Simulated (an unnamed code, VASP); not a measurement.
# Tl2Se: VASP beside the unnamed code

Aim: how closely do two programs agree when they are given the same cell, functional and k mesh? The cell is generated by rule, not measured, and may not be a known phase. The cell is taken from a series of runs on this material, whose earlier steps may have relaxed, scaled, displaced or heated it; both programs get it as it stands.

Calculated with the unnamed code; plane waves, with VASP 6.6.1 beside it; PBE.

The structure was built from a prototype and need not be the compound's stable phase.

## (1) Set-up

The structure is orthorhombic, space group Pmmn (No. 59). The conventional cell has a = 4.296 Å, b = 7.560 Å, c = 6.892 Å, α = 90.00°, β = 90.00°, γ = 90.00°. Nearest to Se lie 6 Tl at 3.08 to 3.10 Å. Nearest to Tl lie 3 Se at 3.08 to 3.10 Å. Farther neighbours and most contacts between anions are not listed.

As a file:

```xyz
6
Lattice="4.2964 0.0000 0.0000 0.0000 7.5600 0.0000 0.0000 0.0000 6.8921" Properties=species:S:1:pos:R:3 pbc="T T T"
Se    2.1482    3.7800    0.6862
Se    0.0000    0.0000    6.2059
Tl    2.1482    1.9120    5.1042
Tl    0.0000    5.6920    1.7879
Tl    2.1482    5.6480    5.1042
Tl    0.0000    1.8680    1.7879
```

## (2) VASP: zone-centre phonons, PBE

Second derivatives magnify differences that forces hide, and they need a tight electronic threshold.

Lines of VASP's logs that name or quote its potential files are left out.

INCAR reads:

```
SYSTEM = Tl2Se
PREC = Accurate
ENCUT = 500
EDIFF = 1E-08
NELM = 120
ISMEAR = 0
SIGMA = 0.01
LREAL = .FALSE.
ALGO = Normal
GGA = PE
NBANDS = 39
LORBIT = 11
LWAVE = .FALSE.
LCHARG = .FALSE.
ISIF = 2
IBRION = 8
LEPSILON = .TRUE.
LASPH = .TRUE.
GGA_COMPAT = .FALSE.
EFERMI = MIDGAP
KPAR = 2
```

POSCAR reads:

```
Tl2Se
1.0
    4.2964472022      0.0000000000      0.0000000000
    0.0000000000      7.5599555191      0.0000000000
    0.0000000000      0.0000000000      6.8920736867
Se Tl
2 4
Direct
    0.5000000000      0.5000000000      0.0995600870
    0.0000000000      0.0000000000      0.9004399130
    0.5000000000      0.2529122207      0.7405862306
    0.0000000000      0.7529122207      0.2594137694
    0.5000000000      0.7470877793      0.7405862306
    0.0000000000      0.2470877793      0.2594137694
```

KPOINTS reads:

```
Automatic mesh
0
Gamma
8 4 6
0 0 0
```

Potentials, in the order of the species: Se and Tl_d (PBE family, release 64).

Run with:

```bash
$ mpirun -np 2 vasp_std
```

Numbers of over 12 decimals in the logs are rounded to 6 here.

Log:

```text
[banner, memory and clock lines left out]
running    2 mpi-ranks, on    1 nodes
 distrk:  each k-point on    1 cores,    2 groups
 distr:  one band on    1 cores,    1 groups

 POSCAR found type information on POSCAR SeTl
 POSCAR found :  2 types and       6 ions
 LDA part: xc-table for (Slater+PW92), standard interpolation
 POSCAR, INCAR and KPOINTS ok, starting setup
 FFT: planning ... GRIDC
 FFT: planning ... GRID_SOFT
 FFT: planning ... GRID
 WAVECAR not read
 entering main loop
       N       E                     dE             d eps       ncg     rms          rms(c)
DAV:   1     0.342893396112E+03    0.34289E+03   -0.30339E+04  4688   0.139E+03
DAV:   2    -0.924793358640E+00   -0.34382E+03   -0.33106E+03  5208   0.297E+02
DAV:   3    -0.188176716578E+02   -0.17893E+02   -0.17500E+02  5545   0.509E+01
DAV:   4    -0.191571312663E+02   -0.33946E+00   -0.33921E+00  5009   0.656E+00
DAV:   5    -0.191635590641E+02   -0.64278E-02   -0.64264E-02  5838   0.924E-01    0.559E+00
DAV:   6    -0.180120255738E+02    0.11515E+01   -0.23148E+00  5901   0.554E+00    0.356E+00
DAV:   7    -0.180182316746E+02   -0.62061E-02   -0.75760E-01  5171   0.258E+00    0.205E+00
DAV:   8    -0.180264522939E+02   -0.82206E-02   -0.96725E-02  5287   0.154E+00    0.327E-01
DAV:   9    -0.180211231906E+02    0.53291E-02   -0.25943E-02  5554   0.736E-01    0.180E-01
DAV:  10    -0.180222840697E+02   -0.11609E-02   -0.32026E-03  5037   0.201E-01    0.106E-01
DAV:  11    -0.180231436807E+02   -0.85961E-03   -0.12340E-03  4813   0.134E-01    0.401E-02
DAV:  12    -0.180231611891E+02   -0.17508E-04   -0.42713E-05  5517   0.248E-02    0.103E-02
DAV:  13    -0.180231827239E+02   -0.21535E-04   -0.30962E-05  4827   0.178E-02    0.669E-03
DAV:  14    -0.180231854395E+02   -0.27156E-05   -0.34990E-06  5149   0.719E-03    0.206E-03
DAV:  15    -0.180231857850E+02   -0.34552E-06   -0.45178E-07  5162   0.260E-03    0.132E-03
DAV:  16    -0.180231857759E+02    0.91159E-08   -0.19769E-07  5139   0.195E-03    0.378E-04
DAV:  17    -0.180231857989E+02   -0.23020E-07   -0.33095E-08  4599   0.852E-04    0.173E-04
DAV:  18    -0.180231857927E+02    0.62482E-08   -0.21281E-09  2921   0.189E-04
   1 F= -.18023186E+02 E0= -.18023186E+02  d E =-.370807E-84
 Linear response reoptimize wavefunctions to high precision
DAV:   1    -0.180231857849E+02    0.77671E-08   -0.50121E-10  2914   0.109E-04
DAV:   2    -0.180231857848E+02    0.68212E-10   -0.10747E-10  2739   0.425E-05
 Linear response G [H, r] |phi>, progress :
  Direction:   1
       N       E                     dE             d eps       ncg     rms
RMM:   1    -0.283609851154E+03   -0.28361E+03    0.17262E+02  7991   0.108E+02
RMM:   2    -0.273848700391E+03    0.97612E+01   -0.25644E+01  7458   0.166E+01
RMM:   3    -0.274094363312E+03   -0.24566E+00   -0.83123E-01  7881   0.239E+00
RMM:   4    -0.274106329570E+03   -0.11966E-01   -0.36492E-02  8257   0.404E-01
RMM:   5    -0.274106566603E+03   -0.23703E-03   -0.28855E-03  8884   0.969E-02
RMM:   6    -0.274106572327E+03   -0.57238E-05   -0.41740E-04  9451   0.301E-02
RMM:   7    -0.274106611206E+03   -0.38879E-04   -0.72975E-04  9738   0.139E-02
RMM:   8    -0.274106591321E+03    0.19885E-04   -0.75490E-04  9382   0.972E-03
RMM:   9    -0.274106601951E+03   -0.10630E-04   -0.92657E-04  8422   0.873E-03
RMM:  10    -0.274106616674E+03   -0.14724E-04   -0.12636E-03  8315   0.842E-03
RMM:  11    -0.274106592168E+03    0.24506E-04   -0.10069E-03  7947   0.844E-03
RMM:  12    -0.274106598490E+03   -0.63219E-05   -0.10179E-03  7564   0.834E-03
 Linear response G [H, r] |phi>, progress :
  Direction:   2
       N       E                     dE             d eps       ncg     rms
RMM:   1    -0.288082151624E+03   -0.28808E+03    0.20174E+02  8016   0.110E+02
RMM:   2    -0.273765456958E+03    0.14317E+02   -0.31836E+01  7478   0.178E+01
RMM:   3    -0.273954004713E+03   -0.18855E+00   -0.10186E+00  7835   0.267E+00
RMM:   4    -0.273965968469E+03   -0.11964E-01   -0.58864E-02  8264   0.456E-01
RMM:   5    -0.273965407329E+03    0.56114E-03   -0.48426E-03  8833   0.112E-01
RMM:   6    -0.273965456617E+03   -0.49288E-04   -0.17998E-03  9553   0.335E-02
RMM:   7    -0.273965402665E+03    0.53953E-04   -0.16440E-03  9909   0.151E-02
RMM:   8    -0.273965421181E+03   -0.18517E-04   -0.67873E-04  9678   0.100E-02
RMM:   9    -0.273965405245E+03    0.15936E-04   -0.46605E-04  8731   0.878E-03
RMM:  10    -0.273965415993E+03   -0.10748E-04   -0.65913E-04  8665   0.840E-03
RMM:  11    -0.273965419383E+03   -0.33905E-05   -0.62374E-04  8327   0.837E-03
RMM:  12    -0.273965410208E+03    0.91752E-05   -0.63650E-04  7940   0.829E-03
 Linear response G [H, r] |phi>, progress :
  Direction:   3
       N       E                     dE             d eps       ncg     rms
RMM:   1    -0.283224874218E+03   -0.28322E+03    0.22581E+02  8077   0.108E+02
RMM:   2    -0.273869407434E+03    0.93555E+01   -0.27344E+01  7633   0.166E+01
[...]
RMM:  13    -0.587870345407E+01    0.65148E-05   -0.80590E-05  7568   0.311E-04    0.482E-05
RMM:  14    -0.587870028212E+01    0.31720E-05   -0.70960E-05  5626   0.132E-04    0.209E-05
RMM:  15    -0.587870010446E+01    0.17765E-06   -0.70182E-05  4303   0.907E-05    0.913E-06
 change of polarisation eV/A/(eV/A) component  3 :     0.277     0.226    10.908
[...]
Linear response progress:
  Degree of freedom:   3/  6
       N       E                     dE             d eps       ncg     rms          rms(c)
RMM:   1    -0.935834800306E-01   -0.93583E-01    0.10030E-01 10343   0.804E-01
RMM:   2    -0.925149721470E-01    0.10685E-02   -0.26634E-03  7133   0.137E-01    0.755E-02
RMM:   3    -0.926728120403E-01   -0.15784E-03   -0.15223E-04  7734   0.323E-02    0.428E-02
RMM:   4    -0.929183315670E-01   -0.24552E-03   -0.14648E-04  7825   0.300E-02    0.831E-03
RMM:   5    -0.929001008152E-01    0.18231E-04   -0.13503E-05  7831   0.615E-03    0.527E-03
RMM:   6    -0.928960003583E-01    0.41005E-05   -0.35473E-06  7717   0.312E-03    0.961E-04
RMM:   7    -0.928978809327E-01   -0.18806E-05   -0.31909E-07  7908   0.724E-04    0.364E-04
RMM:   8    -0.928974131120E-01    0.46782E-06   -0.21789E-07  7656   0.432E-04    0.132E-04
RMM:   9    -0.928979440177E-01   -0.53091E-06   -0.20154E-07  7698   0.174E-04    0.466E-05
RMM:  10    -0.928977303803E-01    0.21364E-06   -0.17899E-07  7717   0.665E-05    0.145E-05
RMM:  11    -0.928977676711E-01   -0.37291E-07   -0.17879E-07  7989   0.274E-05    0.711E-06
RMM:  12    -0.928977394850E-01    0.28186E-07   -0.17270E-07  7873   0.162E-05    0.202E-06
RMM:  13    -0.928977480775E-01   -0.85925E-08   -0.16481E-07  6919   0.843E-06    0.643E-07
RMM:  14    -0.928977430389E-01    0.50386E-08   -0.15193E-07  4535   0.693E-06    0.228E-07
RMM:  15    -0.928977437981E-01   -0.75919E-09   -0.15610E-07  4131   0.657E-06    0.984E-08
 first order change of Fermi-energy   0.25555E+00
 force on displaced ion       1 direction 3 :   0.000   0.000  -2.452
 Born effective charge ion    1 direction 3 :   0.000   0.000  -2.314
 Linear response progress:
  Degree of freedom:   4/  6
       N       E                     dE             d eps       ncg     rms          rms(c)
RMM:   1    -0.339416464923E+00   -0.33942E+00   -0.24536E-01 13165   0.291E+00
RMM:   2    -0.340246227053E+00   -0.82976E-03   -0.34536E-03 11774   0.351E-01    0.391E-02
RMM:   3    -0.340110299354E+00    0.13593E-03   -0.78329E-05 13204   0.480E-02    0.220E-02
RMM:   4    -0.339915515453E+00    0.19478E-03   -0.98307E-06 13464   0.140E-02    0.341E-03
RMM:   5    -0.339910412137E+00    0.51033E-05   -0.64242E-07 13651   0.229E-03    0.128E-03
RMM:   6    -0.339926367425E+00   -0.15955E-04   -0.19475E-07 13348   0.186E-03    0.409E-04
RMM:   7    -0.339924972546E+00    0.13949E-05    0.80472E-09 13629   0.434E-04    0.171E-04
RMM:   8    -0.339925600947E+00   -0.62840E-06   -0.53610E-09 13427   0.251E-04    0.310E-05
RMM:   9    -0.339925233625E+00    0.36732E-06   -0.82717E-09 13787   0.555E-05    0.126E-05
RMM:  10    -0.339925333194E+00   -0.99568E-07   -0.36111E-09 13602   0.296E-05    0.362E-06
RMM:  11    -0.339925322399E+00    0.10795E-07   -0.28931E-09 13820   0.178E-05    0.109E-06
RMM:  12    -0.339925334046E+00   -0.11647E-07   -0.21503E-09 10417   0.138E-05    0.312E-07
RMM:  13    -0.339925335716E+00   -0.16700E-08   -0.22815E-09  7159   0.128E-05    0.148E-07
 first order change of Fermi-energy  -0.39549E-04
 force on displaced ion       3 direction 1 :  -1.088   0.001   0.001
 Born effective charge ion    3 direction 1 :   1.509  -0.000   0.000
 Linear response progress:
  Degree of freedom:   5/  6
       N       E                     dE             d eps       ncg     rms          rms(c)
RMM:   1    -0.350701131269E+00   -0.35070E+00   -0.24414E-01  9411   0.292E+00
RMM:   2    -0.351025470809E+00   -0.32434E-03   -0.35126E-03  8205   0.358E-01    0.532E-02
RMM:   3    -0.350848389115E+00    0.17708E-03   -0.10409E-04  9305   0.517E-02    0.293E-02
RMM:   4    -0.350673678075E+00    0.17471E-03   -0.18134E-05  9497   0.161E-02    0.949E-03
RMM:   5    -0.350645260983E+00    0.28417E-04   -0.18939E-06  9448   0.579E-03    0.225E-03
RMM:   6    -0.350660559353E+00   -0.15298E-04    0.21554E-07  9440   0.214E-03    0.859E-04
RMM:   7    -0.350665283607E+00   -0.47243E-05    0.48665E-09  9400   0.824E-04    0.325E-04
RMM:   8    -0.350666700358E+00   -0.14168E-05    0.36089E-08  9307   0.336E-04    0.863E-05
RMM:   9    -0.350667139472E+00   -0.43911E-06   -0.50062E-08  9385   0.171E-04    0.354E-05
RMM:  10    -0.350667249729E+00   -0.11026E-06   -0.92500E-08  9407   0.648E-05    0.110E-05
RMM:  11    -0.350667232722E+00    0.17007E-07   -0.94925E-08  9689   0.249E-05    0.416E-06
RMM:  12    -0.350667214501E+00    0.18220E-07   -0.76272E-08  9335   0.160E-05    0.191E-06
RMM:  13    -0.350667214996E+00   -0.49423E-09   -0.10964E-07  7688   0.130E-05    0.541E-07
RMM:  14    -0.350667214687E+00    0.30900E-09   -0.88601E-08  6549   0.120E-05    0.173E-07
 first order change of Fermi-energy  -0.78200E-02
 force on displaced ion       3 direction 2 :   0.000  -2.070   0.318
 Born effective charge ion    3 direction 2 :   0.000   1.844   0.016
 Linear response progress:
  Degree of freedom:   6/  6
       N       E                     dE             d eps       ncg     rms          rms(c)
RMM:   1    -0.349127532044E+00   -0.34913E+00   -0.24232E-01  9248   0.292E+00
RMM:   2    -0.349764303898E+00   -0.63677E-03   -0.35497E-03  8195   0.356E-01    0.680E-02
RMM:   3    -0.349533052383E+00    0.23125E-03   -0.13510E-04  9288   0.558E-02    0.334E-02
RMM:   4    -0.349327166190E+00    0.20589E-03   -0.32091E-05  9545   0.193E-02    0.921E-03
RMM:   5    -0.349300078349E+00    0.27088E-04   -0.22267E-06  9562   0.659E-03    0.263E-03
RMM:   6    -0.349313060663E+00   -0.12982E-04   -0.12141E-07  9401   0.276E-03    0.959E-04
RMM:   7    -0.349316631516E+00   -0.35709E-05    0.26725E-07  9528   0.949E-04    0.309E-04
RMM:   8    -0.349319275000E+00   -0.26435E-05    0.10687E-08  9392   0.331E-04    0.973E-05
RMM:   9    -0.349319849520E+00   -0.57452E-06    0.23099E-08  9225   0.191E-04    0.423E-05
RMM:  10    -0.349320198613E+00   -0.34909E-06   -0.12179E-08  9592   0.743E-05    0.127E-05
RMM:  11    -0.349320251698E+00   -0.53085E-07   -0.12947E-08  9731   0.288E-05    0.586E-06
RMM:  12    -0.349320233476E+00    0.18222E-07   -0.15993E-08  9360   0.210E-05    0.239E-06
RMM:  13    -0.349320222317E+00    0.11159E-07   -0.52527E-09  8564   0.151E-05    0.714E-07
RMM:  14    -0.349320226714E+00   -0.43967E-08   -0.23574E-08  7363   0.128E-05    0.271E-07
 first order change of Fermi-energy   0.26160E+00
 force on displaced ion       3 direction 3 :   0.000   0.322  -2.110
 Born effective charge ion    3 direction 3 :   0.000   0.090   1.157
 Born effective charges drift removed
 Linear response finished
```

Hardware: 2 MPI ranks of Intel Xeon Platinum 8259CL at 2.50GHz (Skylake/Cascade Lake), shared host.

(Part 1 of 3 ends here.)

[Lines on the potential files, build, host, timing and source positions are cut from VASP's logs without a mark.]

[Logs are printed without paths, hosts, clocks, repeated set-up lines and the standing remarks that a program may print on its own settings, such as how far it seeks lower states.]

[Hosts, paths, dates, database ids (printed as entryN), source tags and the programs' standing remarks are cut or masked in the printed files.]

[VASP runs that did not converge can be left out without a line of their own.]
